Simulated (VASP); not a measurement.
Method: PBE GGA, VASP's PBE PAW potentials (set 64) (plane waves; VASP 6.6.1).

VASP input:

### POSCAR
```
EuO
1.0
  0.0000000000   2.6261100000   2.6388910000
  2.4958280000   0.0000000000   2.6388910000
  2.4958280000   2.6261100000   0.0000000000
Eu O
1 1
Direct
  0.0000000000   0.0000000000   0.0000000000
  0.4912400000   0.5087600000   0.5087600000
```

KPOINTS:
```
Regular mesh
0
Gamma
8 8 8
0 0 0
```

**INCAR**
```
ALGO = Normal
EDIFF = 1E-6
ENCUT = 520
GGA = PE
ISIF = 2
ISMEAR = 0
LASPH = .True.
LCHARG = .False.
LMAXMIX = 6
LREAL = .False.
LWAVE = .False.
NELM = 100
PREC = Accurate
SIGMA = 0.05
SYSTEM = EuO
```

POTCAR, in this order: Eu_2 O (PBE.64 set). Program: vasp_std.

The run wrote:

File OUTCAR:
```
 ion  position               nearest neighbor table
   1  0.000  0.000  0.000-   2 2.45   2 2.54   2 2.63   2 2.63   2 2.64   2 2.64
   2  0.491  0.509  0.509-   1 2.45   1 2.54   1 2.63   1 2.63   1 2.64   1 2.64
  LATTYP: Found a face centered orthorhombic cell.
 ALAT       =     4.9916560000
 B/A-ratio  =     1.0521999112
 C/A-ratio  =     1.0573208570
 Subroutine PRICEL returns:
 Original cell was already a primitive cell.
 Subroutine GETGRP returns: Found  4 space group operations
The static configuration has the point symmetry C_2v.
The dynamic configuration has the point symmetry C_2v.
 Subroutine INISYM returns: Found  4 space group operations
 Subroutine IBZKPT returns following result:
 Found     95 irreducible k-points:

 Following reciprocal coordinates:
            Coordinates               Weight
  0.000000  0.000000  0.000000      1.000000
  0.125000 -0.000000 -0.000000      8.000000
  0.250000 -0.000000 -0.000000      8.000000
  0.375000  0.000000 -0.000000      8.000000
  0.500000 -0.000000 -0.000000      4.000000
  0.125000  0.125000  0.000000      2.000000
  0.250000  0.125000 -0.000000      8.000000
  0.375000  0.125000  0.000000      8.000000
  0.500000  0.125000 -0.000000      8.000000
 -0.375000  0.125000  0.000000      8.000000
 -0.250000  0.125000  0.000000      8.000000
 -0.125000  0.125000  0.000000      4.000000
  0.250000  0.250000  0.000000      2.000000
  0.375000  0.250000  0.000000      8.000000
  0.500000  0.250000 -0.000000      8.000000
 -0.375000  0.250000  0.000000      8.000000
 -0.250000  0.250000  0.000000      4.000000
  0.375000  0.375000  0.000000      2.000000
  0.500000  0.375000  0.000000      8.000000
 -0.375000  0.375000 -0.000000      4.000000
  0.500000  0.500000  0.000000      1.000000
  0.125000  0.000000  0.125000      2.000000
  0.250000  0.000000  0.125000      8.000000
  0.375000  0.000000  0.125000      8.000000
  0.500000 -0.000000  0.125000      8.000000
 -0.375000  0.000000  0.125000      8.000000
 -0.250000  0.000000  0.125000      8.000000
 -0.125000  0.000000  0.125000      4.000000
  0.000000  0.125000  0.125000      2.000000
  0.250000  0.125000  0.125000      4.000000
  0.375000  0.125000  0.125000      8.000000
  0.500000  0.125000  0.125000      8.000000
 -0.375000  0.125000  0.125000      8.000000
 -0.250000  0.125000  0.125000      8.000000
 -0.125000  0.125000  0.125000      8.000000
  0.375000  0.250000  0.125000      4.000000
  0.500000  0.250000  0.125000      8.000000
 -0.375000  0.250000  0.125000      8.000000
 -0.250000  0.250000  0.125000      8.000000
 -0.125000  0.250000  0.125000      4.000000
   k-points           NKPTS =     95   k-points in BZ     NKDIM =     95   number of bands    NBANDS=     11
   number of dos      NEDOS =    301   number of ions     NIONS =      2
   total plane-waves  NPLWV =  21952
   dimension x,y,z NGX =    28 NGY =   28 NGZ =   28
   dimension x,y,z NGXF=    56 NGYF=   56 NGZF=   56
   ions per type =               1   1
   PREC   = accura    normal or accurate (medium, high low for compatibility)
   ISTART =      0    job   : 0-new  1-cont  2-samecut
   ICHARG =      2    charge: 1-file 2-atom 10-const
   ISPIN  =      1    spin polarized calculation?
   LNONCOLLINEAR =      F non collinear calculations
   LSORBIT =      F    spin-orbit coupling
   INIWAV =      1    electr: 0-lowe 1-rand  2-diag
   ENCUT  =  520.0 eV  38.22 Ry    6.18 a.u.   6.92  6.75  6.74*2*pi/ulx,y,z
   NELM   =    100;   NELMIN=  2; NELMDL= -5     # of ELM steps
   EDIFF  = 0.1E-05   stopping-criterion for ELM
   LREAL  =      F    real-space projection
...
```

OSZICAR:
```
       N       E                     dE             d eps       ncg     rms          rms(c)
DAV:   1     0.944145160876E+02    0.94415E+02   -0.61585E+03  2170   0.119E+03
DAV:   2    -0.452295428161E+01   -0.98937E+02   -0.93566E+02  3138   0.323E+02
DAV:   3    -0.148388119034E+02   -0.10316E+02   -0.99687E+01  3321   0.999E+01
DAV:   4    -0.150255115575E+02   -0.18670E+00   -0.18628E+00  3351   0.117E+01
DAV:   5    -0.150272844123E+02   -0.17729E-02   -0.17724E-02  3124   0.840E-01    0.136E+01
DAV:   6    -0.132038612530E+02    0.18234E+01   -0.14226E+01  3347   0.287E+01    0.140E+01
DAV:   7    -0.130680183580E+02    0.13584E+00   -0.77085E-01  3270   0.778E+00    0.819E+00
DAV:   8    -0.130734282328E+02   -0.54099E-02   -0.86777E-02  3258   0.407E+00    0.625E-01
DAV:   9    -0.130730998873E+02    0.32835E-03   -0.28919E-03  2713   0.596E-01    0.111E-01
DAV:  10    -0.130736339505E+02   -0.53406E-03   -0.74377E-04  3191   0.316E-01    0.744E-02
DAV:  11    -0.130736630314E+02   -0.29081E-04   -0.10659E-04  3371   0.128E-01    0.249E-02
DAV:  12    -0.130736691502E+02   -0.61188E-05   -0.14884E-05  2408   0.361E-02    0.291E-03
DAV:  13    -0.130736692418E+02   -0.91637E-07   -0.72105E-07  1841   0.865E-03
   1 F= -.13073669E+02 E0= -.13073669E+02  d E =-.176497E-11
```

File OUTCAR:
```
------------------------ aborting loop because EDIFF is reached ----------------------------------------
  FORCE on cell =-STRESS in cart. coord.  units (eV):
  Direction    XX          YY          ZZ          XY          YZ          ZX
  --------------------------------------------------------------------------------------
  Total       -1.1445883     -2.3598069     -2.4297374      0.0000000      0.0000000      0.0000000
  in kB      -53.0128149   -109.2969468   -112.5358534      0.0000000      0.0000000      0.0000000
  external PRESSURE =     -91.6152050 kB  Pullay stress =       0.0000000 kB
  volume of cell :       34.59
      direct lattice vectors                 reciprocal lattice vectors
     0.000000000  2.626110000  2.638891000    -0.200334318  0.190395680  0.189473533
     2.495828000  0.000000000  2.638891000     0.200334318 -0.190395680  0.189473533
     2.495828000  2.626110000  0.000000000     0.200334318  0.190395680 -0.189473533
  FREE ENERGIE OF THE ION-ELECTRON SYSTEM (eV)
  ---------------------------------------------------
  free  energy   TOTEN  =       -13.0736692418 eV

  energy  without entropy=      -13.0736692418  energy(sigma->0) =      -13.07366924
```
(Selected blocks of OUTCAR.)

The 4f electrons are frozen in the core of the lanthanide potential, so 4f levels, which can set the real gap, and their magnetism are missing.

The compound is EuO in the rock salt structure. The cell was not relaxed at this level, atoms are displaced from their ideal sites.
